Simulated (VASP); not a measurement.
These are PBE GGA with D3 dispersion (Becke-Johnson damping), VASP's PBE PAW potentials (set 64) (plane waves; VASP 6.6.1) values and carry that method's errors.

VASP input:

**POSCAR**
```
Cl2
1
   12.0000000000     0.0000000000     0.0000000000
    0.0000000000    12.5000000000     0.0000000000
    0.0000000000     0.0000000000    13.0000000000
Cl
2
Direct
  0.5000000000   0.5000000000   0.5775030000
  0.5000000000   0.5000000000   0.4224970000
```

**KPOINTS**
```
Automatic mesh
0
Gamma
1 1 1
0 0 0
```

**INCAR**
```
ALGO = Normal
EDIFF = 1E-5
EDIFFG = -0.03
ENCUT = 450
GGA = PE
IBRION = 2
ISIF = 2
ISMEAR = 0
IVDW = 12
LASPH = .TRUE.
LCHARG = .FALSE.
LREAL = Auto
LWAVE = .TRUE.
NELM = 100
NELMIN = 4
NSW = 70
PREC = Normal
SIGMA = 0.05
SYMPREC = 1E-4
SYSTEM = Cl2
```

POTCAR, in this order: Cl (PBE.64 set). Program: vasp_gam.

The run wrote:

OUTCAR:
```
 ion  position               nearest neighbor table
   1  0.500  0.500  0.578-   2 2.02
   2  0.500  0.500  0.422-   1 2.02
  LATTYP: Found a simple orthorhombic cell.
 ALAT       =    12.0000000000
 B/A-ratio  =     1.0416666667
 C/A-ratio  =     1.0833333333
 Subroutine PRICEL returns:
 Original cell was already a primitive cell.
 Subroutine GETGRP returns: Found  8 space group operations
The static configuration has the point symmetry D_2h.
The dynamic configuration has the point symmetry D_2h.
 Subroutine INISYM returns: Found  8 space group operations
 Subroutine IBZKPT returns following result:
 Found      1 irreducible k-points:

 Following reciprocal coordinates:
            Coordinates               Weight
  0.000000  0.000000  0.000000      1.000000
   k-points           NKPTS =      1   k-points in BZ     NKDIM =      1   number of bands    NBANDS=     11
   number of dos      NEDOS =    301   number of ions     NIONS =      2
   total plane-waves  NPLWV = 313600
   dimension x,y,z NGX =    64 NGY =   70 NGZ =   70
   dimension x,y,z NGXF=   128 NGYF=  140 NGZF=  140
   ions per type =               2
...
```

### OSZICAR
```
       N       E                     dE             d eps       ncg     rms          rms(c)
DAV:   1     0.161050925700E+03    0.16105E+03   -0.27327E+03    22   0.646E+02
DAV:   2     0.575915805980E+02   -0.10346E+03   -0.10054E+03    44   0.830E+01
DAV:   3     0.569123999264E-01   -0.57535E+02   -0.57475E+02    36   0.968E+01
DAV:   4    -0.386979277595E+01   -0.39267E+01   -0.39264E+01    44   0.323E+01
DAV:   5    -0.387914680928E+01   -0.93540E-02   -0.93536E-02    36   0.156E+00    0.104E+01
DAV:   6    -0.367191631076E+01    0.20723E+00   -0.14267E-01    36   0.282E+00    0.687E+00
DAV:   7    -0.359446489619E+01    0.77451E-01   -0.31315E-01    28   0.415E+00    0.747E-01
DAV:   8    -0.358942389263E+01    0.50410E-02   -0.31279E-02    28   0.145E+00    0.322E-01
DAV:   9    -0.359012558741E+01   -0.70169E-03   -0.91678E-04    36   0.222E-01    0.682E-02
DAV:  10    -0.359120268260E+01   -0.10771E-02   -0.15905E-04    36   0.938E-02    0.643E-02
DAV:  11    -0.359174137027E+01   -0.53869E-03   -0.67543E-05    36   0.469E-02    0.166E-02
DAV:  12    -0.359276312055E+01   -0.10218E-02   -0.13267E-04    33   0.591E-02    0.158E-02
DAV:  13    -0.359336840286E+01   -0.60528E-03   -0.79485E-05    33   0.450E-02    0.996E-03
DAV:  14    -0.359364805814E+01   -0.27966E-03   -0.15096E-05    33   0.209E-02    0.712E-03
DAV:  15    -0.359374021953E+01   -0.92161E-04   -0.43805E-06    25   0.124E-02    0.165E-03
DAV:  16    -0.359380935571E+01   -0.69136E-04   -0.32118E-06    33   0.976E-03    0.395E-03
DAV:  17    -0.359383083543E+01   -0.21480E-04   -0.65505E-07    22   0.406E-03    0.141E-03
DAV:  18    -0.359383983057E+01   -0.89951E-05   -0.23359E-07    14   0.304E-03
   1 F= -.36222248E+01 E0= -.36222248E+01  d E =-.362222E+01
       N       E                     dE             d eps       ncg     rms          rms(c)
DAV:   1    -0.359079938564E+01    0.30314E-02   -0.15462E+00    22   0.744E+00    0.192E+00
DAV:   2    -0.359577639303E+01   -0.49770E-02   -0.51158E-02    22   0.194E+00    0.355E-01
DAV:   3    -0.359548686457E+01    0.28953E-03   -0.11900E-03    22   0.261E-01    0.242E-01
DAV:   4    -0.359549591085E+01   -0.90463E-05   -0.87168E-04    25   0.195E-01    0.411E-02
DAV:   5    -0.359547019716E+01    0.25714E-04   -0.79398E-04    25   0.168E-01    0.903E-02
DAV:   6    -0.359545586164E+01    0.14336E-04   -0.11221E-04    22   0.723E-02    0.150E-02
DAV:   7    -0.359546385943E+01   -0.79978E-05   -0.60871E-06    25   0.193E-02
   2 F= -.36238959E+01 E0= -.36238959E+01  d E =-.167113E-02
       N       E                     dE             d eps       ncg     rms          rms(c)
DAV:   1    -0.359710936487E+01   -0.16535E-02   -0.28889E-01    22   0.323E+00    0.809E-01
DAV:   2    -0.359800723185E+01   -0.89787E-03   -0.93864E-03    22   0.836E-01    0.167E-01
DAV:   3    -0.359796266744E+01    0.44564E-04   -0.22979E-04    22   0.113E-01    0.110E-01
DAV:   4    -0.359797639716E+01   -0.13730E-04   -0.14098E-04    22   0.793E-02    0.167E-02
DAV:   5    -0.359797378385E+01    0.26133E-05   -0.11316E-04    25   0.635E-02    0.374E-02
DAV:   6    -0.359797167975E+01    0.21041E-05   -0.11502E-05    17   0.254E-02
   3 F= -.36263840E+01 E0= -.36263840E+01  d E =-.415921E-02
```

OUTCAR:
```
------------------------ aborting loop because EDIFF is reached ----------------------------------------
 Edisp (eV)   -0.02841
  FORCE on cell =-STRESS in cart. coord.  units (eV):
  Direction    XX          YY          ZZ          XY          YZ          ZX
  --------------------------------------------------------------------------------------
  Total      -0.03554    -0.04877    -0.03583    -0.00000     0.00000     0.00000
  in kB      -0.02920    -0.04007    -0.02944    -0.00000     0.00000     0.00000
  external pressure =       -0.03 kB  Pullay stress =        0.00 kB
  volume of cell :     1950.00
      direct lattice vectors                 reciprocal lattice vectors
    12.000000000  0.000000000  0.000000000     0.083333333  0.000000000  0.000000000
     0.000000000 12.500000000  0.000000000     0.000000000  0.080000000  0.000000000
     0.000000000  0.000000000 13.000000000     0.000000000  0.000000000  0.076923077
 POSITION                                       TOTAL-FORCE (eV/Angst)
 -----------------------------------------------------------------------------------
      6.00000      6.25000      7.49693         0.000000      0.000000      0.001253
      6.00000      6.25000      5.50307         0.000000      0.000000     -0.001253
 -----------------------------------------------------------------------------------
    total drift:                                0.000000      0.000000      0.000000
  FREE ENERGIE OF THE ION-ELECTRON SYSTEM (eV)
  ---------------------------------------------------
  free  energy   TOTEN  =        -3.6263840300 eV

  energy  without entropy=       -3.6263840300  energy(sigma->0) =       -3.62638403

 reached required accuracy - stopping structural energy minimisation
```
(Selected blocks of OUTCAR.)

**CONTCAR**
```
Cl2
   1.00000000000000
    12.0000000000000000    0.0000000000000000    0.0000000000000000
     0.0000000000000000   12.5000000000000000    0.0000000000000000
     0.0000000000000000    0.0000000000000000   13.0000000000000000
  Cl
     2
Direct
     0.5000000000000000    0.5000000000000000    0.5766870040550208
     0.5000000000000000    0.5000000000000000    0.4233129959449792
```

The cell is a molecule in a box.
